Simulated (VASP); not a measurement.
Computed with PBEsol GGA with spin-orbit coupling, VASP's PBE PAW potentials (set 64) (plane waves; VASP).

VASP ran on this input.

**POSCAR**
```
Al2CdS4
1
   -2.7948550000     2.7948550000     5.0860700000
    2.7948550000    -2.7948550000     5.0860700000
    2.7948550000     2.7948550000    -5.0860700000
Al Cd S
2 1 4
Direct
  0.7500000000   0.2500000000   0.5000000000
  0.5000000000   0.5000000000   0.0000000000
  0.0000000000   0.0000000000   0.0000000000
  0.6011000000   0.1455900000   0.0151900000
  0.8544100000   0.8696000000   0.4555100000
  0.1304000000   0.5859100000   0.9848100000
  0.4140900000   0.3989000000   0.5444900000
```

**KPOINTS**
```
Automatic
0
G
 6 6 6
```

### INCAR
```
SYSTEM = Al2CdS4
PREC = Accurate; ENCUT = 300; LREAL = .FALSE.
LASPH = .TRUE.
EDIFF = 1E-6; NELM = 100; ALGO = Normal
LMAXMIX = 4
ISMEAR = 0; SIGMA = 0.01
GGA = PS; GGA_COMPAT = .FALSE.
MAGMOM = 0.0 0.0 0.0 0.0 0.0 0.0 0.0 0.0 0.0 0.0 0.0 0.0 0.0 0.0 0.0 0.0 0.0 0.0 0.0 0.0 0.0
LSORBIT = .TRUE.; LNONCOLLINEAR = .TRUE.
ISIF = 2
LWAVE = .FALSE.; LCHARG = .FALSE.; LORBIT = 11
```

POTCAR, in this order: Al Cd S (PBE.64 set). Program: vasp_ncl.

The run wrote:

### OSZICAR
```
       N       E                     dE             d eps       ncg     rms          rms(c)
DAV:   1     0.183319732513E+03    0.18332E+03   -0.13657E+04  5800   0.939E+02
DAV:   2    -0.205076802404E+02   -0.20383E+03   -0.19943E+03  7352   0.237E+02
DAV:   3    -0.350447377984E+02   -0.14537E+02   -0.14485E+02  6768   0.667E+01
DAV:   4    -0.353298987483E+02   -0.28516E+00   -0.28445E+00  7144   0.100E+01
DAV:   5    -0.353371949058E+02   -0.72962E-02   -0.72902E-02  6824   0.156E+00    0.125E+01
DAV:   6    -0.337442453004E+02    0.15929E+01   -0.32172E+00  8142   0.222E+01    0.966E+00
DAV:   7    -0.336512280095E+02    0.93017E-01   -0.21171E+00  6876   0.786E+00    0.464E+00
DAV:   8    -0.336399692105E+02    0.11259E-01   -0.35135E-01  6502   0.555E+00    0.147E+00
DAV:   9    -0.336336364223E+02    0.63328E-02   -0.28955E-02  6838   0.204E+00    0.620E-01
DAV:  10    -0.336346329314E+02   -0.99651E-03   -0.10790E-02  6500   0.758E-01    0.252E-01
DAV:  11    -0.336340883933E+02    0.54454E-03   -0.25719E-03  6680   0.474E-01    0.128E-01
DAV:  12    -0.336341382817E+02   -0.49888E-04   -0.43205E-04  7114   0.126E-01    0.533E-02
DAV:  13    -0.336341392437E+02   -0.96205E-06   -0.25152E-05  7088   0.397E-02    0.294E-02
DAV:  14    -0.336341486411E+02   -0.93974E-05   -0.23281E-05  6590   0.321E-02    0.120E-02
DAV:  15    -0.336341480763E+02    0.56484E-06   -0.21183E-06  6312   0.138E-02
   1 F= -.33634148E+02 E0= -.33634148E+02  d E =-.130372E-16  mag=     0.0000    -0.0000    -0.0000
```

**OUTCAR**
```
------------------------ aborting loop because EDIFF is reached ----------------------------------------
  FORCE on cell =-STRESS in cart. coord.  units (eV):
  Direction    XX          YY          ZZ          XY          YZ          ZX
  --------------------------------------------------------------------------------------
  Total       -0.6596872     -0.6596872     -0.6176924      0.0000002      0.0000000      0.0000000
  in kB       -6.6510123     -6.6510123     -6.2276174      0.0000019      0.0000000      0.0000000
  external PRESSURE =      -6.5098807 kB  Pullay stress =       0.0000000 kB
  volume of cell :      158.91
      direct lattice vectors                 reciprocal lattice vectors
    -2.794855000  2.794855000  5.086070000     0.000000000  0.178900158  0.098307731
     2.794855000 -2.794855000  5.086070000     0.178900158  0.000000000  0.098307731
     2.794855000  2.794855000 -5.086070000     0.178900158  0.178900158  0.000000000
 POSITION                                       TOTAL-FORCE (eV/Angst)
 -----------------------------------------------------------------------------------
      0.00000      2.79486      2.54304        -0.000000     -0.000000     -0.000000
      0.00000      0.00000      5.08607        -0.000000     -0.000000      0.000000
      0.00000      0.00000      0.00000        -0.000000     -0.000000      0.000000
     -1.23063      1.31554      3.72046        -0.181118      0.019971     -0.009048
      1.31554      1.23063      6.45168         0.019971      0.181118      0.009048
      4.02549      1.47932     -1.36561         0.181118     -0.019971     -0.009048
      1.47932      1.56422      1.36561        -0.019971     -0.181118      0.009048
 -----------------------------------------------------------------------------------
    total drift:                               -0.000001     -0.000001     -0.000000
  FREE ENERGIE OF THE ION-ELECTRON SYSTEM (eV)
  ---------------------------------------------------
  free  energy   TOTEN  =       -33.6341480763 eV

  energy  without entropy=      -33.6341480763  energy(sigma->0) =      -33.63414808

 total charge

# of ion       s       p       d       tot
------------------------------------------
    1        0.376   0.383   0.000   0.759
    2        0.375   0.378   0.000   0.752
    3        0.421   0.314   9.530  10.265
    4        1.321   2.437   0.000   3.758
    5        1.321   2.437   0.000   3.758
    6        1.321   2.437   0.000   3.758
    7        1.321   2.437   0.000   3.758
--------------------------------------------------
tot          6.456  10.821   9.530  26.808

 magnetization (x)

# of ion       s       p       d       tot
------------------------------------------
    1        0.000   0.000   0.000   0.000
    2        0.000   0.000   0.000   0.000
    3        0.000   0.000   0.000   0.000
    4        0.000   0.000   0.000   0.000
    5       -0.000  -0.000   0.000  -0.000
    6       -0.000  -0.000   0.000  -0.000
    7        0.000   0.000   0.000   0.000
--------------------------------------------------
tot         -0.000   0.000   0.000   0.000

 magnetization (y)

# of ion       s       p       d       tot
------------------------------------------
    1        0.000   0.000   0.000   0.000
    2        0.000   0.000   0.000   0.000
    3       -0.000   0.000  -0.000  -0.000
    4        0.000   0.000   0.000   0.000
    5        0.000   0.000   0.000   0.000
    6       -0.000  -0.000   0.000  -0.000
    7       -0.000  -0.000   0.000  -0.000
--------------------------------------------------
tot          0.000  -0.000  -0.000  -0.000

 magnetization (z)

# of ion       s       p       d       tot
------------------------------------------
    1        0.000   0.000   0.000   0.000
    2       -0.000  -0.000   0.000  -0.000
    3        0.000   0.000  -0.000   0.000
    4        0.000  -0.000   0.000  -0.000
    5        0.000  -0.000   0.000  -0.000
    6        0.000  -0.000   0.000  -0.000
    7        0.000  -0.000   0.000  -0.000
--------------------------------------------------
tot          0.000  -0.000  -0.000   0.000

 Ion:    1  E_soc:     -0.0001282

 Ion:    2  E_soc:     -0.0001258

 Ion:    3  E_soc:     -0.0556942

 Ion:    4  E_soc:     -0.0017716

 Ion:    5  E_soc:     -0.0017716

 Ion:    6  E_soc:     -0.0017716

 Ion:    7  E_soc:     -0.0017716
```
(Selected blocks of OUTCAR.)

### OUTCAR
```
 val. band max:        2.0222829992   @ k =  -0.3333   0.3333   0.1667

 cond. band min:       4.7325507273   @ k =   0.0000   0.0000   0.0000


 Fermi energy:         2.0761561744

 k-point     1 :       0.0000    0.0000    0.0000
  band No.  band energies     occupation
      1     -10.5031      1.00000
      2     -10.5031      1.00000
      3      -9.1300      1.00000
      4      -9.1300      1.00000
      5      -9.1294      1.00000
      6      -9.1294      1.00000
      7      -9.0357      1.00000
      8      -9.0357      1.00000
      9      -5.3188      1.00000
     10      -5.3188      1.00000
     11      -5.3092      1.00000
     12      -5.3092      1.00000
     13      -4.6833      1.00000
     14      -4.6833      1.00000
     15      -4.6741      1.00000
     16      -4.6741      1.00000
     17      -4.6378      1.00000
     18      -4.6378      1.00000
     19      -3.1936      1.00000
     20      -3.1936      1.00000
     21      -1.7545      1.00000
     22      -1.7545      1.00000
     23      -1.0009      1.00000
     24      -1.0009      1.00000
     25      -0.9690      1.00000
     26      -0.9690      1.00000
     27      -0.9648      1.00000
     28      -0.9648      1.00000
     29      -0.0873      1.00000
     30      -0.0873      1.00000
     31      -0.0248      1.00000
     32      -0.0248      1.00000
     33       0.8412      1.00000
     34       0.8412      1.00000
     35       0.8516      1.00000
     36       0.8516      1.00000
     37       1.8790      1.00000
     38       1.8790      1.00000
     39       1.9475      1.00000
     40       1.9475      1.00000
     41       1.9680      1.00000
     42       1.9680      1.00000
     43       4.7326      0.00000
     44       4.7326      0.00000
     45       5.4642      0.00000
     46       5.4642      0.00000
     47       6.7957      0.00000
     48       6.7957      0.00000
     49       8.0760      0.00000
     50       8.0801      0.00000

...
```

At this cut-off the stress carries a Pulay error, which pulls relaxed volumes low.

The structure comes from a computed database's Al2CdS4 entry (I-4); how it stands against other phases isn't given here. The cell was not relaxed at this level. The run is one of a series of settings (GGA_COMPAT = .FALSE., LNONCOLLINEAR = .TRUE., LSORBIT = .TRUE., MAGMOM = 0.0 0.0 0.0 0.0 0.0 0.0 0.0 0.0 0.0 0.0 0.0 0.0 0.0 0.0 0.0 0.0 0.0 0.0 0.0 0.0 0.0, program vasp_ncl against the base run), some of them coarse on purpose.
